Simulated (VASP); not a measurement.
# Sr12HO in VASP: further runs, part 2 of 3

VASP 6.6.1.

**4. Single point, PBE+D3(BJ)**

File INCAR:

```
ALGO     = Normal         # electronic algorithm
EDIFF    = 1E-6           # SCF threshold, eV
ENCUT    = 520            # plane-wave cutoff, eV
GGA      = PE             # functional
GGA_COMPAT= F            
ISIF     = 2              # what is computed and relaxed
ISMEAR   = 0              # smearing method
IVDW     = 12             # dispersion correction
LASPH    = T              # aspherical terms in the spheres
LCHARG   = F              # write CHGCAR
LREAL    = F              # projectors in reciprocal space
LWAVE    = F              # write WAVECAR
NBANDS   = 76             # bands
NELM     = 120            # most SCF steps
NELMDL   = -8           
PREC     = Accurate       # precision mode
SIGMA    = 0.15           # smearing width, eV
```

File KPOINTS:

```
k-points
0
Gamma
  3 3 1
```

File POSCAR:

```
Sr12HO
1.0
    8.5984180000      0.0000000000      0.0000000000
    4.2992090000      7.4464490000      0.0000000000
    0.0000000000      0.0000000000     18.0205790000
Sr O H
12 1 1
Direct
    0.1666667136      0.1666666890      0.0554921127
    0.6666667136      0.1666666890      0.0554921127
    0.1666666890      0.6666666219      0.0554921127
    0.6666666890      0.6666666219      0.0554921127
   -0.1651945212      0.3324968720      0.2391702287
    0.3349042289      0.3322614578      0.2392371521
   -0.1685848635      0.8398075378      0.2542275140
    0.3360714954      0.8301782501      0.2443060792
   -0.0237168785     -0.0101389266      0.4303613663
    0.5375989407     -0.0101042792      0.4303517662
   -0.0113173868      0.5261150650      0.4205145684
    0.5175128046      0.4686056401      0.4344068523
   -0.1623717821      0.8286411416      0.3886574344
   -0.3301731115      1.1641379670      0.4840266786
```

Potentials or basis: VASP PAW PBE potentials, release 64 (Sr_sv, O, H).

Run with:

```sh
$ cat potpaw_PBE.64/Sr_sv/POTCAR potpaw_PBE.64/O/POTCAR potpaw_PBE.64/H/POTCAR > POTCAR
$ mpirun -np 1 vasp_std > vasp.out
```

OUTCAR:

```text
EDIFF = 1E-6
   ENCUT = 520
   GGA = PE
   ISIF = 2
   ISMEAR = 0
   IVDW = 12
   LASPH = T
   LREAL = F
   NELM = 120
   NELMDL = -8
   PREC = Accurate
 IVDW          = 12

 ion  position               nearest neighbor table
   1  0.167  0.167  0.055-   5 4.13   6 4.14   8 4.23   3 4.30   2 4.30   2 4.30   4 4.30   4 4.30
                             3 4.30
   2  0.667  0.167  0.055-   6 4.13   5 4.14   4 4.30   1 4.30   1 4.30   3 4.30   3 4.30   4 4.30
                             7 4.33
   3  0.167  0.667  0.055-   6 4.14   8 4.21   1 4.30   4 4.30   4 4.30   2 4.30   2 4.30   1 4.30
                             7 4.37
   4  0.667  0.667  0.055-   5 4.14   8 4.20   2 4.30   3 4.30   3 4.30   1 4.30   1 4.30   2 4.30
                             7 4.38
   5  0.835  0.332  0.239-   1 4.13   2 4.14   4 4.14  11 4.17  12 4.24   7 4.26   8 4.28   9 4.29
                             6 4.30   6 4.30   8 4.32   7 4.36
   6  0.335  0.332  0.239-   2 4.13   1 4.14   3 4.14  11 4.17  12 4.25   7 4.26   8 4.29  10 4.29
                             5 4.30   5 4.30   8 4.31   7 4.36
   7  0.831  0.840  0.254-  13 2.42  11 3.80  10 3.85   9 3.86   5 4.26   6 4.26   8 4.30   8 4.30
                             2 4.33   6 4.36   5 4.36   3 4.37   4 4.38
   8  0.336  0.830  0.244-   4 4.20   3 4.21   1 4.23   5 4.28   6 4.29   9 4.30   7 4.30  10 4.30
                             7 4.30   6 4.31   5 4.32  12 4.36
   9  0.976  0.990  0.430-  13 2.36  14 2.49  10 3.77   7 3.86  11 3.94  12 4.03   5 4.29   8 4.30
                            12 4.57  11 4.67  10 4.83
  10  0.538  0.990  0.430-  13 2.36  14 2.49   9 3.77   7 3.85  11 3.94  12 4.03   6 4.29   8 4.30
                            12 4.57  11 4.67   9 4.83
  11  0.989  0.526  0.421-  13 2.32   7 3.80  10 3.94   9 3.94   6 4.17   5 4.17  12 4.33  12 4.33
                             9 4.67  10 4.67
  12  0.518  0.469  0.434-  14 2.44  10 4.03   9 4.03   5 4.24   6 4.25  11 4.33  11 4.33   8 4.36
                             9 4.57  10 4.57
  13  0.838  0.829  0.389-  11 2.32   9 2.36  10 2.36   7 2.42
  14  0.670  0.164  0.484-  12 2.44   9 2.49  10 2.49

  LATTYP: Found a hexagonal cell.
 ALAT       =     8.5984185020
 C/A-ratio  =     2.0958015705

  Lattice vectors:

 A1 = (  -4.2992090000,  -7.4464490000,   0.0000000000)
[... 175 lines left out ...]
  ext. energy  EPLUGINS =         0.00000000
  ---------------------------------------------------
  free energy    TOTEN  =       -31.33565810 eV

  energy without entropy =      -31.15762848  energy(sigma->0) =      -31.24664329

 E-fermi :  -0.0491     XC(G=0):  -4.9773

 val. band max:       -0.0571709979   @ k =   0.0000   0.0000   0.0000
 cond. band min:      -0.0348149430   @ k =  -0.3333   0.3333   0.0000
 fundamental gap:      0.0223560549
 Fermi energy:        -0.0491062806

 k-point     1 :       0.0000    0.0000    0.0000
  band No.  band energies     occupation
      1     -37.0326      2.00000
      2     -37.0270      2.00000
      3     -37.0230      2.00000
      4     -37.0039      2.00000
      5     -36.8185      2.00000
      6     -36.6649      2.00000
[... 379 lines left out ...]
     74       0.8537      0.00000
     75       0.8701      0.00000
 [bands above 75 left out]

------------------------ aborting loop because EDIFF is reached ----------------------------------------

 Edisp (eV)   -1.87797

 E8    (eV) :    -1.0336

  FORCE on cell =-STRESS in cart. coord.  units (eV):
  Direction    XX          YY          ZZ          XY          YZ          ZX
  --------------------------------------------------------------------------------------
  -------------------------------------------------------------------------------------
  Total      -1.67587    -2.19995    -0.07709    -0.03634    -0.00375    -0.04657
  in kB      -2.32710    -3.05483    -0.10704    -0.05046    -0.00520    -0.06466
  external pressure =       -1.83 kB  Pullay stress =        0.00 kB

 VOLUME and BASIS-vectors are now :
 -----------------------------------------------------------------------------
  energy-cutoff  :      520.00
  volume of cell :     1153.82
      direct lattice vectors                 reciprocal lattice vectors
     8.598418000  0.000000000  0.000000000     0.116300464 -0.067146099  0.000000000
     4.299209000  7.446449000  0.000000000     0.000000000  0.134292198  0.000000000
     0.000000000  0.000000000 18.020579000     0.000000000  0.000000000  0.055492113

 POSITION                                       TOTAL-FORCE (eV/Angst)
 -----------------------------------------------------------------------------------
      2.14960      1.24107      1.00000         0.002130     -0.024338     -0.058152
      6.44881      1.24107      1.00000         0.002223     -0.034373     -0.023531
      4.29921      4.96430      1.00000        -0.030374      0.028893      0.037785
      8.59842      4.96430      1.00000         0.034128      0.029496      0.035564
      8.60748      2.47592      4.30999        -0.000216     -0.000207     -0.000336
      4.30811      2.47417      4.31119        -0.000331      0.000154     -0.001982
     10.75936      6.25358      4.58133        -0.000646      0.003398     -0.049177
      6.45879      6.18188      4.40254         0.000096     -0.000589     -0.000233
     12.65011      7.37095      7.75536         0.053632      0.028601      0.019735
      8.87827      7.37121      7.75519        -0.053803      0.027720      0.020480
     10.76299      3.91769      7.57792         0.000592     -0.072706      0.021024
      6.46442      3.48945      7.82826        -0.001333      0.009330     -0.000295
     10.76478      6.17043      7.00383        -0.005740      0.007716     -0.007129
      6.46511      1.22225      8.72244        -0.000358     -0.003096      0.006248
 -----------------------------------------------------------------------------------
    total drift:                               -0.000376      0.000054      0.000894

  FREE ENERGIE OF THE ION-ELECTRON SYSTEM (eV)
  ---------------------------------------------------
  free  energy   TOTEN  =       -33.2136245378 eV

  energy  without entropy=      -33.0355949212  energy(sigma->0) =      -33.12460973
```

stdout:

```text
POSCAR found type information on POSCAR SrO H
 POSCAR found :  3 types and      14 ions
 scaLAPACK will be used
 LDA part: xc-table for (Slater+PW92), standard interpolation
 POSCAR, INCAR and KPOINTS ok, starting setup
 FFT: planning ... GRIDC
 FFT: planning ... GRID_SOFT
 FFT: planning ... GRID
 WAVECAR not read
 entering main loop
```

Wall time 17 min (1 thread of Intel Xeon Platinum 8488C (Sapphire Rapids), shared host); peak memory 1.1 GiB.

What came out:

```
Free energy                : -33.2136 eV
Largest force              : 0.076 eV/Å
Band gap on the k mesh     : zero (an odd number of electrons rules out a gap without spin polarisation)
Dispersion energy per atom : -0.134 eV
```

Forces on the atoms (eV/Å):
```
Sr   0.002 -0.024 -0.058
Sr   0.002 -0.034 -0.024
Sr  -0.030  0.029  0.038
Sr   0.034  0.029  0.036
Sr   0.000  0.000  0.000
Sr   0.000  0.000 -0.002
Sr  -0.001  0.003 -0.049
Sr   0.000 -0.001  0.000
Sr   0.054  0.029  0.020
Sr  -0.054  0.028  0.020
Sr   0.001 -0.073  0.021
Sr  -0.001  0.009  0.000
O   -0.006  0.008 -0.007
H    0.000 -0.003  0.006
```

Caveat: an odd number of electrons without spin polarisation forces a metal; a magnetic or distorted state may lie lower.

**5. Single point, PBE+D3(BJ)**

File INCAR:

```
SYSTEM = Sr12HO
PREC = Accurate
ENCUT = 520
EDIFF = 1E-6
ISMEAR = 0
SIGMA = 0.15
LREAL = .False.
LASPH = .True.
NELM = 120
ALGO = Normal
ISIF = 2
LWAVE = .False.
LCHARG = .False.
GGA = PE
IVDW = 12
NBANDS = 76
GGA_COMPAT = .False.
NELMDL = -8
```

File KPOINTS:

```
Automatic mesh
0
Gamma
  3 3 1
  0 0 0
```

File POSCAR:

```
Sr12HO
1.0
    8.5984180000      0.0000000000      0.0000000000
    4.2992090000      7.4464490000      0.0000000000
    0.0000000000      0.0000000000     18.0205790000
Sr O H
12 1 1
Direct
    0.1666666800      0.1666666600      0.0554921100
    0.6666667100      0.1666666600      0.0554921100
    0.1666667000      0.6666666500      0.0554921100
    0.6666667300      0.6666666500      0.0554921100
   -0.1651945172      0.3324968631      0.2391702402
    0.3349042054      0.3322614584      0.2392371354
   -0.1685848604      0.8398075011      0.2542274885
    0.3360715546      0.8301782497      0.2443060891
   -0.0237167915     -0.0101389862      0.4303613434
    0.5375989992     -0.0101043207      0.4303517881
   -0.0113173858      0.5261150256      0.4205145862
    0.5175127502      0.4686056415      0.4344068692
   -0.1623717764      0.8286410813      0.3886574190
   -0.3301731684      1.1641380170      0.4840266582
```

Potentials or basis: VASP PAW PBE potentials, release 64 (Sr_sv, O, H).

Run with:

```sh
$ cat potpaw_PBE.64/Sr_sv/POTCAR potpaw_PBE.64/O/POTCAR potpaw_PBE.64/H/POTCAR > POTCAR
$ mpirun -np 1 vasp_std > vasp.out
```

OUTCAR:

```text
SYSTEM = Sr12HO
   PREC = Accurate
   ENCUT = 520
   EDIFF = 1E-6
   ISMEAR = 0
   LREAL = .False.
   LASPH = .True.
   NELM = 120
   ISIF = 2
   GGA = PE
   IVDW = 12
   NELMDL = -8
 IVDW          = 12

 ion  position               nearest neighbor table
   1  0.167  0.167  0.055-   5 4.13   6 4.14   8 4.23   2 4.30   4 4.30   3 4.30   3 4.30   2 4.30
                             4 4.30
   2  0.667  0.167  0.055-   6 4.13   5 4.14   1 4.30   4 4.30   3 4.30   3 4.30   4 4.30   1 4.30
                             7 4.33
   3  0.167  0.667  0.055-   6 4.14   8 4.21   4 4.30   1 4.30   2 4.30   2 4.30   1 4.30   4 4.30
                             7 4.37
   4  0.667  0.667  0.055-   5 4.14   8 4.20   3 4.30   1 4.30   2 4.30   2 4.30   3 4.30   1 4.30
                             7 4.38
   5  0.835  0.332  0.239-   1 4.13   2 4.14   4 4.14  11 4.17  12 4.24   7 4.26   8 4.28   9 4.29
                             6 4.30   6 4.30   8 4.32   7 4.36
   6  0.335  0.332  0.239-   2 4.13   1 4.14   3 4.14  11 4.17  12 4.25   7 4.26   8 4.29  10 4.29
                             5 4.30   5 4.30   8 4.31   7 4.36
[... 604 lines left out ...]

 E8    (eV) :    -1.0336

  FORCE on cell =-STRESS in cart. coord.  units (eV):
  Direction    XX          YY          ZZ          XY          YZ          ZX
  --------------------------------------------------------------------------------------
  -------------------------------------------------------------------------------------
  Total      -1.67587    -2.19996    -0.07709    -0.03634    -0.00375    -0.04657
  in kB      -2.32710    -3.05484    -0.10705    -0.05046    -0.00520    -0.06466
  external pressure =       -1.83 kB  Pullay stress =        0.00 kB

 VOLUME and BASIS-vectors are now :
 -----------------------------------------------------------------------------
  energy-cutoff  :      520.00
  volume of cell :     1153.82
      direct lattice vectors                 reciprocal lattice vectors
     8.598418000  0.000000000  0.000000000     0.116300464 -0.067146099  0.000000000
     4.299209000  7.446449000  0.000000000     0.000000000  0.134292198  0.000000000
     0.000000000  0.000000000 18.020579000     0.000000000  0.000000000  0.055492113

 POSITION                                       TOTAL-FORCE (eV/Angst)
 -----------------------------------------------------------------------------------
      2.14960      1.24107      1.00000         0.002130     -0.024337     -0.058152
      6.44881      1.24107      1.00000         0.002223     -0.034372     -0.023531
      4.29921      4.96430      1.00000        -0.030374      0.028893      0.037785
      8.59842      4.96430      1.00000         0.034127      0.029496      0.035564
      8.60748      2.47592      4.30999        -0.000216     -0.000208     -0.000336
      4.30811      2.47417      4.31119        -0.000331      0.000153     -0.001981
     10.75936      6.25358      4.58133        -0.000646      0.003398     -0.049176
      6.45879      6.18188      4.40254         0.000095     -0.000589     -0.000234
     12.65011      7.37095      7.75536         0.053629      0.028601      0.019735
      8.87827      7.37121      7.75519        -0.053804      0.027720      0.020479
     10.76298      3.91769      7.57792         0.000592     -0.072705      0.021023
      6.46442      3.48945      7.82826        -0.001332      0.009331     -0.000296
     10.76478      6.17043      7.00383        -0.005737      0.007717     -0.007129
      6.46511      1.22225      8.72244        -0.000357     -0.003097      0.006248
 -----------------------------------------------------------------------------------
    total drift:                               -0.000376      0.000054      0.000894

  FREE ENERGIE OF THE ION-ELECTRON SYSTEM (eV)
  ---------------------------------------------------
  free  energy   TOTEN  =       -33.2136246065 eV

  energy  without entropy=      -33.0355950082  energy(sigma->0) =      -33.12460981
```

OSZICAR:

```text
N       E                     dE             d eps       ncg     rms          rms(c)
DAV:   1     0.102539199534E+04    0.10254E+04   -0.54748E+04   880   0.131E+03
DAV:   2     0.894122945987E+02   -0.93598E+03   -0.92099E+03   900   0.334E+02
DAV:   3    -0.289878126372E+02   -0.11840E+03   -0.11729E+03  1092   0.840E+01
DAV:   4    -0.385415075034E+02   -0.95537E+01   -0.94709E+01  1272   0.253E+01
[... 15 lines left out ...]
DAV:  20    -0.313353499287E+02   -0.65975E-03   -0.29402E-04   816   0.305E-02    0.155E-02
DAV:  21    -0.313355954593E+02   -0.24553E-03   -0.13337E-04   744   0.217E-02    0.102E-02
DAV:  22    -0.313356478604E+02   -0.52401E-04   -0.40590E-05   708   0.115E-02    0.586E-03
DAV:  23    -0.313356571950E+02   -0.93346E-05   -0.98888E-06   624   0.802E-03    0.377E-03
DAV:  24    -0.313356581915E+02   -0.99644E-06   -0.14201E-06   640   0.283E-03
   1 F= -.33213625E+02 E0= -.33124610E+02  d E =-.178030E+00
```

Wall time 25 min (1 thread of Intel Xeon Platinum 8259CL at 2.50GHz (Skylake/Cascade Lake), shared host); peak memory 1.1 GiB.

What came out:

- Free energy: -33.2136 eV
- Largest force: 0.076 eV/Å
- Band gap on the k mesh: zero (an odd number of electrons rules out a gap without spin polarisation)
- Dispersion energy per atom: -0.134 eV

Forces in eV/Å, atoms in the order of the input:
```
Sr   0.002 -0.024 -0.058
Sr   0.002 -0.034 -0.024
Sr  -0.030  0.029  0.038
Sr   0.034  0.029  0.036
Sr   0.000  0.000  0.000
Sr   0.000  0.000 -0.002
Sr  -0.001  0.003 -0.049
Sr   0.000 -0.001  0.000
Sr   0.054  0.029  0.020
Sr  -0.054  0.028  0.020
Sr   0.001 -0.073  0.021
Sr  -0.001  0.009  0.000
O   -0.006  0.008 -0.007
H    0.000 -0.003  0.006
```

Caveat: an odd number of electrons without spin polarisation forces a metal; a magnetic or distorted state may lie lower.

(Continued in part 3 of 3.)

The gap in the log of VASP goes by the Fermi energy; the results here count the filled bands.